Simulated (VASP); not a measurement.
# GaSb (F-43m) under uniaxial stress along [111]

Strain engineering needs slopes: what does uniaxial stress along [111] do to the lattice and the band edges of GaSb?

Calculated with VASP 6.6.1; PBEsol; plane waves and PAW (Ga_d, Sb), in the first sound run; inputs show where later runs differ.

## (1) Set-up

It takes space group F-43m (No. 216, cubic). The conventional cell has a = 6.096 Å, b = 6.096 Å, c = 6.096 Å, α = 90.00°, β = 90.00°, γ = 90.00°. Nearest to Ga lie 4 Sb at 2.64 Å. Sb has 4 Ga at 2.64 Å nearest. Farther neighbours are not listed.

## (2) Relax the crystal, PBEsol

The series starts from the cell that this level prefers, so that zero strain is near zero stress.

Level: PBEsol; plane waves and PAW (Ga_d, Sb).

Contents of INCAR:

```
SYSTEM = GaSb
PREC = Accurate
ENCUT = 450
EDIFF = 1E-07
NELM = 120
ISMEAR = 0
SIGMA = 0.02
LREAL = .FALSE.
ALGO = Normal
GGA = PS
NBANDS = 15
LASPH = .TRUE.
LORBIT = 11
LWAVE = .FALSE.
LCHARG = .FALSE.
KPAR = 12
IBRION = 2
NSW = 40
ISIF = 3
EDIFFG = -0.005
POTIM = 0.4
```

Contents of POSCAR:

```
GaSb
1.0
    0.0000000000      3.0480000000      3.0480000000
    3.0480000000      0.0000000000      3.0480000000
    3.0480000000      3.0480000000      0.0000000000
Ga Sb
1 1
Direct
    0.0000000000      0.0000000000      0.0000000000
    0.2500000000      0.2500000000      0.2500000000
```

Contents of KPOINTS:

```
Automatic mesh
0
Gamma
9 9 9
0 0 0
```

Potentials, in the order of the species: Ga_d and Sb (PBE family, release 64).

Launch:

```console
$ mpirun -np 12 vasp_std
```

Log:

```text
[banner, memory and clock lines left out]
running   12 mpi-ranks, on    1 nodes
[...]
|                                                                             |
|           W    W    AA    RRRRR   N    N  II  N    N   GGGG   !!!           |
|           W    W   A  A   R    R  NN   N  II  NN   N  G    G  !!!           |
|           W    W  A    A  R    R  N N  N  II  N N  N  G       !!!           |
|           W WW W  AAAAAA  RRRRR   N  N N  II  N  N N  G  GGG   !            |
|           WW  WW  A    A  R   R   N   NN  II  N   NN  G    G                |
|           W    W  A    A  R    R  N    N  II  N    N   GGGG   !!!           |
|                                                                             |
|     For optimal performance we recommend to set                             |
|       NCORE = 2 up to number-of-cores-per-socket                            |
|     NCORE specifies how many cores store one orbital (NPAR=cpu/NCORE).      |
|     This setting can greatly improve the performance of VASP for DFT.       |
[...]
DAV:  13    -0.815028012923E+01    0.19904E-07   -0.42437E-08   910   0.145E-03
   1 F= -.81502801E+01 E0= -.81502785E+01  d E =-.815028E+01
[...]
N       E                     dE             d eps       ncg     rms          rms(c)
DAV:   1    -0.816106315448E+01   -0.10783E-01   -0.13185E-01  1316   0.603E+00    0.575E-01
DAV:   2    -0.815304126619E+01    0.80219E-02   -0.14385E-02  1295   0.220E+00    0.264E-01
DAV:   3    -0.815105582165E+01    0.19854E-02   -0.21951E-03  1330   0.753E-01    0.596E-02
DAV:   4    -0.815084330748E+01    0.21251E-03   -0.23662E-04  1220   0.204E-01    0.201E-02
DAV:   5    -0.815082408147E+01    0.19226E-04   -0.14867E-05  1317   0.457E-02    0.562E-03
DAV:   6    -0.815082352652E+01    0.55495E-06   -0.22602E-06  1323   0.248E-02    0.246E-03
DAV:   7    -0.815082362906E+01   -0.10254E-06   -0.24118E-07  1134   0.556E-03    0.107E-03
DAV:   8    -0.815082367722E+01   -0.48162E-07   -0.26029E-08   721   0.125E-03
   2 F= -.81508237E+01 E0= -.81508002E+01  d E =-.543548E-03
 trial-energy change:   -0.000544  1 .order   -0.000568   -0.001140    0.000003
 step:   0.9969(harm=  0.9973)  dis= 0.00000  next Energy=    -8.150824 (dE=-0.544E-03)
 reached required accuracy - stopping structural energy minimisation
```

Run time: 12 s. Hardware: 12 MPI ranks of Intel Xeon Platinum 8259CL at 2.50GHz (Skylake/Cascade Lake), shared host; peak memory 2.3 GiB; 1.8 min of CPU time.

Lines that name or quote the potential files are left out of all logs, and their timing lines are given in words.

From OUTCAR (step 2):

```text
  Total       -0.0003826     -0.0003826     -0.0003826     -0.0000000      0.0000000      0.0000000
  in kB       -0.0107369     -0.0107369     -0.0107369     -0.0000000      0.0000000      0.0000000
  external PRESSURE =      -0.0107369 kB  Pullay stress =       0.0000000 kB

 POSITION                                       TOTAL-FORCE (eV/Angst)
 -----------------------------------------------------------------------------------
      0.00000      3.05625      3.05625        -0.000000     -0.000000      0.000000
      1.52813      1.52813      1.52813         0.000000      0.000000     -0.000000
 -----------------------------------------------------------------------------------
    total drift:                                0.000000      0.000000      0.000000

  FREE ENERGIE OF THE ION-ELECTRON SYSTEM (eV)
  ---------------------------------------------------
  free  energy   TOTEN  =        -8.1508236772 eV

  energy  without entropy=       -8.1507766538  energy(sigma->0) =       -8.15080017

 reached required accuracy - stopping structural energy minimisation

[... 3 further parts left out ...]
[key lines of the parts left out:]
E-fermi :   4.7709
```

Numbers from this step:

- energy(sigma→0) of the program: -8.1508 eV
- stress, compression positive: 0.00 along [111], 0.00 across it (mean), GPa
- volume: 57.095 Å³
- ionic steps: 2

## (3) Strain across the axis, PBEsol

One member in full: the axis is strained by -0.5 %, and the two directions across it are strained alike until their mean stress is under 0.012 GPa or five steps are spent.

This step took 3 runs, each at a new trial strain with the atoms of the one before; the last is shown.

Level: PBEsol; plane waves and PAW (Ga_d, Sb); cell typed or built by script.

Changes to INCAR since step 2:

```diff
@@ -15,7 +15,7 @@
 LCHARG = .FALSE.
-KPAR = 12
-IBRION = 2
-NSW = 40
-ISIF = 3
-EDIFFG = -0.005
-POTIM = 0.4
+KPAR = 3
+IBRION = 1
+NSW = 25
+ISIF = 2
+EDIFFG = -0.004
+POTIM = 0.3
```

Contents of POSCAR:

```
GaSb
1.0
   -0.0124023270      3.0471724900      3.0471724900
    3.0471724900     -0.0124023270      3.0471724900
    3.0471724900      3.0471724900     -0.0124023270
Ga Sb
1 1
Direct
    0.9996895424      0.9996895424      0.9996895424
    0.2503104576      0.2503104576      0.2503104576
```

KPOINTS is that of step 2.

Launch:

```console
$ mpirun -np 3 vasp_std
```

Log:

```text
[banner, memory and clock lines left out]
running    3 mpi-ranks, on    1 nodes
[...]
[... a notice as in an earlier step ...]

 LDA part: xc-table for (Slater+PW92), standard interpolation
 POSCAR, INCAR and KPOINTS ok, starting setup
[...]
entering main loop
       N       E                     dE             d eps       ncg     rms          rms(c)
DAV:   1     0.746096833343E+02    0.74610E+02   -0.81437E+03  2638   0.138E+03
DAV:   2    -0.271542507886E+01   -0.77325E+02   -0.74761E+02  2970   0.280E+02
DAV:   3    -0.815805024190E+01   -0.54426E+01   -0.54291E+01  3054   0.635E+01
DAV:   4    -0.824954011521E+01   -0.91490E-01   -0.91472E-01  3194   0.924E+00
[...]
DAV:  10    -0.815057197321E+01    0.58816E-05   -0.21458E-05  3485   0.432E-02    0.956E-03
DAV:  11    -0.815058195492E+01   -0.99817E-05   -0.12436E-05  2893   0.250E-02    0.512E-03
DAV:  12    -0.815058205100E+01   -0.96075E-07   -0.46287E-07  3320   0.698E-03
   1 F= -.81505821E+01 E0= -.81505744E+01  d E =-.815058E+01
 BRION: g(F)=  0.365E-06 g(S)=  0.000E+00
 reached required accuracy - stopping structural energy minimisation
```

The job ended after 25 s (3 MPI ranks; peak memory 0.59 GiB; 58 s of CPU time).

From OUTCAR (step 3):

```text
  Total        0.0508530      0.0508530      0.0508530      0.0521229      0.0521229      0.0521229
  in kB        1.4310770      1.4310770      1.4310770      1.4668128      1.4668128      1.4668128
  external PRESSURE =       1.4310770 kB  Pullay stress =       0.0000000 kB

 POSITION                                       TOTAL-FORCE (eV/Angst)
 -----------------------------------------------------------------------------------
      6.08005      6.08005      6.08005        -0.001450     -0.001450     -0.001450
      1.52237      1.52237      1.52237         0.001450      0.001450      0.001450
 -----------------------------------------------------------------------------------
    total drift:                               -0.000228     -0.000228     -0.000227

  FREE ENERGIE OF THE ION-ELECTRON SYSTEM (eV)
  ---------------------------------------------------
  free  energy   TOTEN  =        -8.1505820510 eV

  energy  without entropy=       -8.1505668360  energy(sigma->0) =       -8.15057444

[... 1 part as in an earlier step ...]

[... 3 further parts left out ...]
[key lines of the parts left out:]
E-fermi :   4.8181
```

This run gave:

```
energy(sigma→0) of the program : -8.1506 eV
stress, compression positive   : 0.44 along [111], 0.00 across it (mean), GPa
ionic steps                    : 1
```

## (4) Band edges, TB-mBJ with spin-orbit coupling

Short lines in KPOINTS_OPT sample the zone centre along and across the axis, for masses, and the other valleys.

Level: TB-mBJ, spin-orbit coupling; plane waves and PAW (Ga_d, Sb); cell typed or built by script.

TB-mBJ has no energy functional, so the total energy, stress and pressure in this output mean nothing.

Contents of INCAR:

```
SYSTEM = GaSb
PREC = Accurate
ENCUT = 450
EDIFF = 1E-06
NELM = 150
ISMEAR = 0
SIGMA = 0.02
LREAL = .FALSE.
ALGO = Normal
METAGGA = MBJ
LASPH = .TRUE.
LNONCOLLINEAR = .TRUE.
MAGMOM = 0 0 0 0 0 0
NBANDS = 28
GGA_COMPAT = .FALSE.
LSORBIT = .TRUE.
LWAVE = .FALSE.
LCHARG = .FALSE.
KPAR = 3
```

POSCAR is that of step 3.

Contents of KPOINTS:

```
Automatic mesh
0
Gamma
7 7 7
0 0 0
```

Contents of KPOINTS_OPT:

```
Line mode
6
Line-mode
Reciprocal
  0.00000000   0.00000000   0.00000000
  0.02794292   0.02794292   0.02794292

  0.00000000   0.00000000   0.00000000
 -0.01721616   0.01721616  -0.00000000

  0.31000000   0.31000000   0.00000000
  0.50000000   0.50000000   0.00000000

  0.00000000   0.31000000   0.31000000
  0.00000000   0.50000000   0.50000000

  0.45000000   0.45000000   0.45000000
  0.50000000   0.50000000   0.50000000

  0.45000000   0.00000000   0.00000000
  0.50000000   0.00000000   0.00000000

  0.42500000   0.42500000   0.00000000
  0.42490131   0.44924863   0.02424863

  0.50000000   0.50000000   0.50000000
  0.48278384   0.51721616   0.50000000
```

Launch:

```console
$ mpirun -np 3 vasp_ncl
```

Log:

```text
[banner, memory and clock lines left out]
running    3 mpi-ranks, on    1 nodes
[...]
[... a notice as in an earlier step ...]

 LDA part: xc-table for (None), standard interpolation
 POSCAR, INCAR and KPOINTS ok, starting setup
[...]
entering main loop
       N       E                     dE             d eps       ncg     rms          rms(c)
DAV:   1     0.527163960325E+03    0.52716E+03   -0.75060E+03  4896   0.146E+03
DAV:   2     0.423778281892E+03   -0.10339E+03   -0.99375E+02  5152   0.367E+02
DAV:   3     0.411519877658E+03   -0.12258E+02   -0.12091E+02  5516   0.103E+02
DAV:   4     0.411161606329E+03   -0.35827E+00   -0.35733E+00  5624   0.192E+01
[...]
DAV:  26     0.412642808041E+03    0.65442E-05   -0.14900E-10  2400   0.123E-04    0.270E-05
DAV:  27     0.412642815857E+03    0.78156E-05   -0.84158E-11  2368   0.974E-05    0.835E-06
DAV:  28     0.412642816843E+03    0.98565E-06   -0.40460E-11  2400   0.674E-05
   1 F= 0.41264282E+03 E0= 0.41264282E+03  d E =-.442892E-27  mag=     0.0000    -0.0000    -0.0000
 Start KPOINTS_OPT (optional k-point list driver)
k-point batch [1-48\48]
       N       E                     dE             ncg
DAV:   1     0.114470557700E+04   -0.15742E+05     2780
DAV:   2    -0.393025342067E+04   -0.50750E+04     2924
DAV:   3    -0.455011653541E+04   -0.61986E+03     3268
DAV:   4    -0.456996104140E+04   -0.19845E+02     3180
DAV:   5    -0.457046454437E+04   -0.50350E+00     3396
DAV:   6    -0.457048980269E+04   -0.25258E-01     3784
DAV:   7    -0.457049020542E+04   -0.40273E-03     3504
DAV:   8    -0.457049020842E+04   -0.29985E-05     2496
DAV:   9    -0.457049020878E+04   -0.36194E-06     2120
```

Run time: 6.2 min. Hardware: 3 MPI ranks; peak memory 1.4 GiB.

OUTCAR, selected parts (step 4):

```text
  LATTYP: Found a trigonal (rhomboedric) cell.
 ALAT       =     4.3093705092
 COS(alpha) =     0.4959257824

 Subroutine GETGRP returns: Found  6 space group operations
 (whereof  6 operations were pure point group operations)

The static configuration has the point symmetry C_3v.

 Found     84 irreducible k-points:

   k-points           NKPTS =     84   k-points in BZ     NKDIM =     84   number of bands    NBANDS=     28

   dimension x,y,z NGX =    30 NGY =   30 NGZ =   30
   dimension x,y,z NGXF=    60 NGYF=   60 NGZF=   60

   ENCUT  =  450.0 eV  33.07 Ry    5.75 a.u.   7.45  7.45  7.45*2*pi/ulx,y,z

   NELECT =      18.0000    total number of electrons

 E-fermi :   5.2481

 k-point     1 :       0.0000    0.0000    0.0000
  band No.  band energies     occupation
    ...
     14       4.4084      1.00000
     15       5.0672      1.00000
     16       5.0672      1.00000
     17       5.1029      1.00000
     18       5.1029      1.00000
     19       5.7727      0.00000
     20       5.7727      0.00000
     21       7.8374      0.00000
     22       7.8374      0.00000
     23       8.0121      0.00000
    ...

 k-point     2 :       0.1429    0.0000    0.0000
  band No.  band energies     occupation
    ...
     14       2.8032      1.00000
     15       4.3691      1.00000
     16       4.3760      1.00000
     17       4.7863      1.00000
     18       4.7863      1.00000
     19       6.5222      0.00000
     20       6.5250      0.00000
     21       8.3092      0.00000
     22       8.3130      0.00000
     23       8.4533      0.00000
    ...

  Total      -69.0164149    -69.0164149    -69.0164149      0.0583812      0.0583812      0.0583812
  in kB    -1942.2203583  -1942.2203583  -1942.2203583      1.6429304      1.6429304      1.6429304
  external PRESSURE =   -1942.2203583 kB  Pullay stress =       0.0000000 kB

 POSITION                                       TOTAL-FORCE (eV/Angst)
 -----------------------------------------------------------------------------------
      6.08005      6.08005      6.08005         0.036448      0.036448      0.036448
      1.52237      1.52237      1.52237        -0.036448     -0.036448     -0.036448
 -----------------------------------------------------------------------------------
    total drift:                                0.032760      0.032760      0.032760

  FREE ENERGIE OF THE ION-ELECTRON SYSTEM (eV)
  ---------------------------------------------------
  free  energy   TOTEN  =       412.6428168427 eV

  energy  without entropy=      412.6428168427  energy(sigma->0) =      412.64281684

 Spin-Orbit-Coupling matrix elements
 Ion:    1  E_soc:     -0.0117243
 Ion:    2  E_soc:     -0.1183425

[... 1 part as in an earlier step ...]

[... 7 further parts left out ...]
```

## (5) Band edges, r2SCAN with spin-orbit coupling

Short lines in KPOINTS_OPT sample the zone centre along and across the axis, for masses, and the other valleys.

Level: r2SCAN, spin-orbit coupling; plane waves and PAW (Ga_d, Sb); cell typed or built by script.

Changes to INCAR since step 4:

```diff
@@ -4,3 +4,3 @@
 EDIFF = 1E-06
-NELM = 150
+NELM = 100
 ISMEAR = 0
@@ -9,3 +9,3 @@
 ALGO = Normal
-METAGGA = MBJ
+METAGGA = R2SCAN
 LASPH = .TRUE.
```

POSCAR is that of step 4.

KPOINTS is that of step 4.

KPOINTS_OPT is that of step 4.

Launch:

```console
$ mpirun -np 3 vasp_ncl
```

Log:

```text
[... set-up lines as in an earlier step ...]
 entering main loop
       N       E                     dE             d eps       ncg     rms          rms(c)
DAV:   1     0.837164043960E+02    0.83716E+02   -0.78198E+03  4920   0.153E+03
DAV:   2    -0.257579407727E+02   -0.10947E+03   -0.10529E+03  5200   0.390E+02
DAV:   3    -0.390696733609E+02   -0.13312E+02   -0.13155E+02  5596   0.110E+02
DAV:   4    -0.394739406472E+02   -0.40427E+00   -0.40323E+00  5536   0.210E+01
[...]
DAV:  12    -0.376539863553E+02    0.14785E-04   -0.78405E-05  6208   0.140E-01    0.645E-03
DAV:  13    -0.376539834361E+02    0.29192E-05   -0.61216E-06  4960   0.236E-02    0.466E-03
DAV:  14    -0.376539835809E+02   -0.14475E-06   -0.15821E-07  3028   0.406E-03
   1 F= -.37653984E+02 E0= -.37653984E+02  d E =-.440607E-14  mag=    -0.0000     0.0000     0.0000
 Start KPOINTS_OPT (optional k-point list driver)
k-point batch [1-48\48]
       N       E                     dE             ncg
DAV:   1     0.998697040072E+03   -0.15888E+05     2768
DAV:   2    -0.421626121021E+04   -0.52150E+04     2944
DAV:   3    -0.485651448443E+04   -0.64025E+03     3284
DAV:   4    -0.487710665861E+04   -0.20592E+02     3140
DAV:   5    -0.487765428615E+04   -0.54763E+00     3424
DAV:   6    -0.487768050575E+04   -0.26220E-01     3680
DAV:   7    -0.487768077411E+04   -0.26836E-03     3536
DAV:   8    -0.487768077867E+04   -0.45628E-05     2564
DAV:   9    -0.487768077903E+04   -0.35618E-06     2016
```

Wall time 12 min (3 MPI ranks); peak memory 1.5 GiB.

(Continued in part 2 of 2.)

[Lines on the potential files, build, host, timing and source positions are cut from VASP's logs without a mark.]

[Logs are printed without paths, hosts, clocks, repeated set-up lines and the standing remarks that a program may print on its own settings, such as how far it seeks lower states.]

[Hosts, paths, dates, database ids (printed as entryN), source tags and the programs' standing remarks are cut or masked in the printed files.]

[In band tables of VASP the shares of atoms and orbitals are scaled to a sum of 1 inside the atoms' spheres.]
